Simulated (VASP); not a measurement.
Method: PBE GGA, VASP's PBE PAW potentials (set 64) (plane waves; VASP).

A VASP calculation is set up with these files.

### INCAR
```
! general
SYSTEM  = AlNi3
PREC    = Accurate
ENCUT   = 300
LREAL   = F
LASPH   = T

! electronic loop
EDIFF   = 1E-6
NELM    = 100
ALGO    = Normal
LMAXMIX = 4

! smearing
ISMEAR  = -1
SIGMA   = 0.1

! functional
GGA     = PE

! spin
ISPIN   = 2

! ions
ISIF    = 2

! output
LWAVE   = F
LCHARG  = F
LORBIT  = 11
```

### POSCAR
```
AlNi3
1
    3.5258680000     0.0000000000     0.0000000000
    0.0000000000     3.5258680000     0.0000000000
    0.0000000000     0.0000000000     3.5258680000
Al Ni
1 3
Direct
  0.0000000000   0.0000000000   0.0000000000
  0.0000000000   0.5000000000   0.5000000000
  0.5000000000   0.0000000000   0.5000000000
  0.5000000000   0.5000000000   0.0000000000
```

**KPOINTS**
```
kpoints
0
gamma
 2 2 2
```

POTCAR, in this order: Al Ni (PBE.64 set). Program: vasp_std. The INCAR's line for the spin-polarised start is left out here.

The run wrote:

OUTCAR:
```
 ion  position               nearest neighbor table
   1  0.000  0.000  0.000-   2 2.49   3 2.49   4 2.49   2 2.49   3 2.49   2 2.49   4 2.49   2 2.49
                             3 2.49   4 2.49   3 2.49   4 2.49
   2  0.000  0.500  0.500-   1 2.49   3 2.49   4 2.49   1 2.49   4 2.49   1 2.49   3 2.49   1 2.49
                             3 2.49   4 2.49   4 2.49   3 2.49
   3  0.500  0.000  0.500-   1 2.49   2 2.49   4 2.49   1 2.49   4 2.49   2 2.49   4 2.49   4 2.49
                             1 2.49   2 2.49   1 2.49   2 2.49
   4  0.500  0.500  0.000-   1 2.49   2 2.49   3 2.49   2 2.49   3 2.49   1 2.49   3 2.49   3 2.49
                             1 2.49   2 2.49   2 2.49   1 2.49
  LATTYP: Found a simple cubic cell.
 ALAT       =     3.5258680000
 Subroutine PRICEL returns:
 Original cell was already a primitive cell.
 Subroutine GETGRP returns: Found 48 space group operations
The static configuration has the point symmetry O_h .
The dynamic configuration has the point symmetry O_h .
The overall configuration has the point symmetry O_h .
 Subroutine INISYM returns: Found 48 space group operations
 Subroutine IBZKPT returns following result:
 Found      4 irreducible k-points:

 Following reciprocal coordinates:
            Coordinates               Weight
  0.000000  0.000000  0.000000      1.000000
  0.500000  0.000000  0.000000      3.000000
  0.500000  0.500000  0.000000      3.000000
  0.500000  0.500000  0.500000      1.000000
   k-points           NKPTS =      4   k-points in BZ     NKDIM =      4   number of bands    NBANDS=     23
   number of dos      NEDOS =    301   number of ions     NIONS =      4
   total plane-waves  NPLWV =   8000
   dimension x,y,z NGX =    20 NGY =   20 NGZ =   20
   dimension x,y,z NGXF=    40 NGYF=   40 NGZF=   40
   ions per type =               1   3
   PREC   = accura    normal or accurate (medium, high low for compatibility)
   ISTART =      0    job   : 0-new  1-cont  2-samecut
   ICHARG =      2    charge: 1-file 2-atom 10-const
   ISPIN  =      2    spin polarized calculation?
   LNONCOLLINEAR =      F non collinear calculations
   LSORBIT =      F    spin-orbit coupling
   INIWAV =      1    electr: 0-lowe 1-rand  2-diag
   ENCUT  =  300.0 eV  22.05 Ry    4.70 a.u.   4.98  4.98  4.98*2*pi/ulx,y,z
   NELM   =    100;   NELMIN=  2; NELMDL= -5     # of ELM steps
   EDIFF  = 0.1E-05   stopping-criterion for ELM
   LREAL  =      F    real-space projection
   NLSPLINE    = F    spline interpolate recip. space projectors
   LMAXMIX     =    4 max onsite mixed and CHGCAR
   VOSKOWN=      0    Vosko Wilk Nusair interpolation
   EDIFFG = 0.1E-04   stopping-criterion for IOM
   NSW    =      0    number of steps for IOM
   NBLOCK =      1;   KBLOCK =      1    inner block; outer block
   IBRION =     -1    ionic relax: 0-MD 1-quasi-New 2-CG
   NFREE  =      0    steps in history (QN), initial steepest desc. (CG)
   ISIF   =      2    stress and relaxation
   ISYM   =      2    0-nonsym 1-usesym 2-fastsym
   TEIN   =    0.0    initial temperature
   TEBEG  =    0.0;   TEEND  =   0.0 temperature during run
   SMASS  =  -3.00    Nose mass-parameter (am)
   PSTRESS=    0.0 pullay stress
   NELECT =      33.0000    total number of electrons
   EFERMI =   0.00;   METHOD = LEGACY
   ISMEAR =    -1;   SIGMA  =   0.10  broadening in eV -4-tet -1-fermi 0-gaus
   IALGO  =     38    algorithm
   LDIAG  =      T    sub-space diagonalisation (order eigenvalues)
   IMIX   =      4    mixing-type and parameters
     AMIX     =   0.40;   BMIX     =  1.00
     AMIX_MAG =   1.60;   BMIX_MAG =  1.00
     AMIN     =   0.10
   GGA     = PE    functional components
   VOSKOWN =     0    Vosko Wilk Nusair interpolation
   LHFCALC =     F    Hartree Fock is set to
   LHFONE  =     F    Hartree Fock one center treatment
   AEXX    =    0.0000 exact exchange contribution
   IVDW    =     0    specifies the selected vdW correction
   LEPSILON=     F    determine dielectric tensor
   LRPA    =     F    only Hartree local field effects (RPA)
...
```

### OSZICAR
```
       N       E                     dE             d eps       ncg     rms          rms(c)
DAV:   1     0.144926788993E+03    0.14493E+03   -0.10138E+04   368   0.119E+03
DAV:   2    -0.201345417052E+02   -0.16506E+03   -0.15591E+03   368   0.276E+02
DAV:   3    -0.257243729814E+02   -0.55898E+01   -0.54387E+01   424   0.688E+01
DAV:   4    -0.257965311396E+02   -0.72158E-01   -0.72040E-01   450   0.675E+00
DAV:   5    -0.257985440680E+02   -0.20129E-02   -0.20129E-02   410   0.108E+00    0.226E+01
DAV:   6    -0.267027595681E+02   -0.90422E+00   -0.63335E+01   403   0.108E+02    0.221E+01
DAV:   7    -0.222110378752E+02    0.44917E+01   -0.20206E+01   426   0.602E+01    0.288E+00
DAV:   8    -0.221729793544E+02    0.38059E-01   -0.24269E-01   414   0.364E+00    0.172E+00
DAV:   9    -0.221462881629E+02    0.26691E-01   -0.36334E-02   411   0.218E+00    0.966E-01
DAV:  10    -0.221448354767E+02    0.14527E-02   -0.39630E-03   435   0.860E-01    0.188E-01
DAV:  11    -0.221448543336E+02   -0.18857E-04   -0.52460E-04   451   0.246E-01    0.125E-01
DAV:  12    -0.221447961897E+02    0.58144E-04   -0.18438E-04   413   0.156E-01    0.602E-02
DAV:  13    -0.221447980570E+02   -0.18673E-05   -0.18532E-05   420   0.440E-02    0.271E-02
DAV:  14    -0.221447981013E+02   -0.44274E-07   -0.31614E-06   334   0.197E-02
   1 F= -.22144798E+02 E0= -.22106889E+02  d E =-.758182E-01  mag=     1.0941
```

OUTCAR:
```
------------------------ aborting loop because EDIFF is reached ----------------------------------------
  FORCE on cell =-STRESS in cart. coord.  units (eV):
  Direction    XX          YY          ZZ          XY          YZ          ZX
  --------------------------------------------------------------------------------------
  Total        1.6627161      1.6627161      1.6627161      0.0000000      0.0000000      0.0000000
  in kB       60.7757792     60.7757792     60.7757792      0.0000000      0.0000000      0.0000000
  external PRESSURE =      60.7757792 kB  Pullay stress =       0.0000000 kB
  volume of cell :       43.83
      direct lattice vectors                 reciprocal lattice vectors
     3.525868000  0.000000000  0.000000000     0.283618105  0.000000000  0.000000000
     0.000000000  3.525868000  0.000000000     0.000000000  0.283618105  0.000000000
     0.000000000  0.000000000  3.525868000     0.000000000  0.000000000  0.283618105
 POSITION                                       TOTAL-FORCE (eV/Angst)
 -----------------------------------------------------------------------------------
      0.00000      0.00000      0.00000         0.000000      0.000000      0.000000
      0.00000      1.76293      1.76293         0.000000      0.000000      0.000000
      1.76293      0.00000      1.76293         0.000000      0.000000      0.000000
      1.76293      1.76293      0.00000         0.000000      0.000000      0.000000
 -----------------------------------------------------------------------------------
    total drift:                               -0.000000     -0.000000      0.000000
  FREE ENERGIE OF THE ION-ELECTRON SYSTEM (eV)
  ---------------------------------------------------
  free  energy   TOTEN  =       -22.1447981013 eV

  energy  without entropy=      -22.0689799473  energy(sigma->0) =      -22.10688902

 total charge

# of ion       s       p       d       tot
------------------------------------------
    1        0.417   0.396   0.000   0.812
    2        0.515   0.552   8.356   9.423
    3        0.515   0.552   8.356   9.423
    4        0.515   0.552   8.356   9.423
--------------------------------------------------
tot          1.962   2.053  25.068  29.082

 magnetization (x)

# of ion       s       p       d       tot
------------------------------------------
    1       -0.001  -0.006   0.000  -0.008
    2       -0.005  -0.009   0.396   0.382
    3       -0.005  -0.009   0.396   0.382
    4       -0.005  -0.009   0.396   0.382
--------------------------------------------------
tot         -0.018  -0.033   1.188   1.137
```
(Selected blocks of OUTCAR.)

File OUTCAR:
```
 val. band max:        9.6402539713   @ k =   0.5000   0.5000   0.5000

 cond. band min:       9.9526999275   @ k =   0.0000   0.0000   0.0000


 Fermi energy:         9.8653125755

 spin component 1

 k-point     1 :       0.0000    0.0000    0.0000
  band No.  band energies     occupation
      1      -0.2475      1.00000
      2       5.3354      1.00000
      3       6.0458      1.00000
      4       6.0458      1.00000
      5       6.3336      1.00000
      6       6.3336      1.00000
      7       6.3336      1.00000
      8       8.3773      1.00000
      9       8.3773      1.00000
     10       8.3773      1.00000
     11       9.1810      0.99893
     12       9.1810      0.99893
     13       9.5015      0.97436
     14       9.6103      0.92761
     15       9.6103      0.92761
     16       9.6103      0.92761
     17      10.7810      0.00011
     18      10.7810      0.00011
     19      10.7810      0.00011
     20      16.5761      0.00000
     21      16.5761      0.00000
     22      17.3946      0.00000
     23      22.3566      0.00000

 k-point     2 :       0.5000    0.0000    0.0000
  band No.  band energies     occupation
      1       2.3381      1.00000
      2       3.0681      1.00000
      3       6.1933      1.00000
      4       6.6799      1.00000
      5       6.6799      1.00000
      6       6.6883      1.00000
      7       7.1538      1.00000
      8       7.5773      1.00000
      9       7.5773      1.00000
     10       7.9924      1.00000
     11       8.0281      1.00000
     12       8.5009      1.00000
     13       8.5009      1.00000
     14       8.5642      1.00000
     15       8.7015      0.99999
     16       9.2401      0.99808
     17       9.6116      0.92669
     18      15.5186      0.00000
     19      15.5186      0.00000
     20      15.5396      0.00000
     21      15.5396      0.00000
     22      16.4265      0.00000
     23      17.9088      0.00000
...
```

At this cut-off the stress carries a Pulay error, which pulls relaxed volumes low.  The run has a spin-polarised start.

The structure comes from a computed database's AlNi3 entry; how it stands against other phases isn't given here. The cell was not relaxed at this level. The k-mesh is coarse (spacing up to 0.89 per Å, 2π included), so the numbers, the moment among them, may not be converged in it. AlNi3 is a metal: the space between the printed valence band maximum and conduction band minimum comes from the few k-points and is no real gap. The run is one of a series of settings (KPOINTS 2×2×2 Γ-centred mesh against the base run), some of them coarse on purpose.
